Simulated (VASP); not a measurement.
Input:

```
CELL_PARAMETERS angstrom
      1.77602    -3.07615     0.00000
      1.77602     3.07615     0.00000
      0.00000     0.00000     5.88494
ATOMIC_POSITIONS crystal
  Cd 0.33333 0.66667 0.25000
  Cd 0.66667 0.33333 0.75000
```

All values below come from vdW-DF2, VASP's PBE PAW potentials (set 64) (plane waves; VASP 6.6.1). Settings: 520 eV cut-off, 12×12×6 Γ-centred mesh, first-order Methfessel-Paxton smearing of 0.10 eV, potentials Cd.

Q: The ions and cell shape at fixed volume are relaxed. Which structure does the run end with?

A: 
```
CELL_PARAMETERS angstrom
      1.81150    -3.13762     0.00000
      1.81150     3.13762     0.00000
      0.00000     0.00000     5.65662
ATOMIC_POSITIONS crystal
  Cd 0.33333 0.66667 0.25000
  Cd 0.66667 0.33333 0.75000
```
Space group P6_3/mmc (194), at a tolerance of 0.03 Å.

Q: How much energy does the relaxation gain?

A: The energy (σ→0) changes by -3.0 meV/atom, in 4 ionic steps.

```csv
step,E(σ→0) (eV),max force (eV/Å),pressure (GPa),volume (Å³)
1,5.2950,0.000,0.07,64.30
2,5.2940,0.000,0.02,64.30
3,5.2910,0.000,-0.09,64.30
4,5.2890,0.000,-0.15,64.30
```

The compound is Cd in the hcp structure. This cell is one point of a volume scan, at 1.03 of the scan's reference volume, which is far above that of real cadmium. The axial ratio c/a also ends below the ideal hcp value, whereas in real cadmium it lies well above, so this vdW-DF2 cell is no guide to the metal's measured structure. Symmetry was kept, so distortions that lower it aren't found.
